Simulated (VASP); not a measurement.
Method: PBE GGA, VASP's PBE PAW potentials (set 64) (plane waves; VASP).

VASP input:

File POSCAR:
```
La
1
    1.9405930000    -3.2402980000     0.0000000000
    1.9405930000     3.2402980000     0.0000000000
    0.0000000000     0.0000000000    12.0553800000
La
4
Direct
  0.0000000000   0.0000000000   0.5000000000
  0.0000000000   0.0000000000   0.0000000000
  0.3333330000   0.6666670000   0.2500000000
  0.6897900000   0.3564560000   0.7500000000
```

INCAR:
```
SYSTEM  =  La
PREC  =  Accurate; ENCUT  =  400; LREAL  =  .FALSE.
LASPH  =  .TRUE.; KSPACING  =  0.25; KGAMMA  =  .FALSE.
EDIFF  =  1E-6; NELM  =  100; ALGO  =  Normal
LMAXMIX  =  6
ISMEAR  =  1; SIGMA  =  0.1
GGA  =  PE
ISIF  =  2
LWAVE  =  .FALSE.; LCHARG  =  .FALSE.
```

POTCAR, in this order: La (PBE.64 set). Program: vasp_std.

Output of the run:

File OSZICAR:
```
       N       E                     dE             d eps       ncg     rms          rms(c)
DAV:   1     0.537917658891E+03    0.53792E+03   -0.12852E+04  3368   0.185E+03
DAV:   2     0.978437383596E+02   -0.44007E+03   -0.43514E+03  5016   0.435E+02
DAV:   3    -0.475904134917E+01   -0.10260E+03   -0.10175E+03  5976   0.260E+02
DAV:   4    -0.173485494104E+02   -0.12590E+02   -0.12358E+02  6152   0.874E+01
DAV:   5    -0.192556500967E+02   -0.19071E+01   -0.18504E+01  6584   0.312E+01    0.477E+00
DAV:   6    -0.194796169728E+02   -0.22397E+00   -0.24964E+00  6504   0.110E+01    0.242E+00
DAV:   7    -0.195133636470E+02   -0.33747E-01   -0.40901E-01  6448   0.433E+00    0.692E-01
DAV:   8    -0.195154683664E+02   -0.21047E-02   -0.10495E-01  6312   0.193E+00    0.420E-01
DAV:   9    -0.195193408968E+02   -0.38725E-02   -0.17719E-02  5920   0.958E-01    0.200E-01
DAV:  10    -0.195204465322E+02   -0.11056E-02   -0.26539E-03  6560   0.361E-01    0.161E-01
DAV:  11    -0.195216936573E+02   -0.12471E-02   -0.39232E-03  5440   0.389E-01    0.470E-02
DAV:  12    -0.195217261976E+02   -0.32540E-04   -0.47288E-04  6488   0.174E-01    0.182E-02
DAV:  13    -0.195217241116E+02    0.20860E-05   -0.50299E-05  5248   0.491E-02    0.149E-02
DAV:  14    -0.195217218010E+02    0.23106E-05   -0.13155E-05  5024   0.336E-02    0.460E-03
DAV:  15    -0.195217213817E+02    0.41924E-06   -0.25676E-06  3672   0.198E-02
   1 F= -.19521721E+02 E0= -.19522262E+02  d E =0.162122E-02
```

File OUTCAR:
```
------------------------ aborting loop because EDIFF is reached ----------------------------------------
  FORCE on cell =-STRESS in cart. coord.  units (eV):
  Direction    XX          YY          ZZ          XY          YZ          ZX
  --------------------------------------------------------------------------------------
  Total       -1.2274116      0.0209026     -0.0300182      0.0925581      0.0000000      0.0000000
  in kB      -12.9709115      0.2208923     -0.3172233      0.9781256      0.0000000      0.0000000
  external PRESSURE =      -4.3557475 kB  Pullay stress =       0.0000000 kB
  volume of cell :      151.61
      direct lattice vectors                 reciprocal lattice vectors
     1.940593000 -3.240298000  0.000000000     0.257653202 -0.154306795  0.000000000
     1.940593000  3.240298000  0.000000000     0.257653202  0.154306795  0.000000000
     0.000000000  0.000000000 12.055380000     0.000000000  0.000000000  0.082950517
 POSITION                                       TOTAL-FORCE (eV/Angst)
 -----------------------------------------------------------------------------------
      0.00000      0.00000      6.02769         0.007019     -0.000782      0.000036
      0.00000      0.00000      0.00000         0.007019     -0.000782     -0.000036
      1.94059      1.08010      3.01384         0.019222     -0.027376      0.000000
      2.03034     -1.08010      9.04153        -0.033260      0.028939      0.000000
 -----------------------------------------------------------------------------------
    total drift:                               -0.000432      0.000397     -0.000000
  FREE ENERGIE OF THE ION-ELECTRON SYSTEM (eV)
  ---------------------------------------------------
  free  energy   TOTEN  =       -19.5217213817 eV

  energy  without entropy=      -19.5233426012  energy(sigma->0) =      -19.52226179
```
(Selected blocks of OUTCAR.)

The crystal is La in a distorted dhcp structure: the cell is strained in the plane and the fourth atom is moved off its ideal site, which lowers the symmetry to Pm. The forces and the uneven stress belong to this distorted cell, not to ideal dhcp La. The cell was not relaxed at this level. The run is one of a series of settings (KGAMMA = .FALSE., KSPACING = 0.25, KPOINTS file removed against the base run), some of them coarse on purpose.
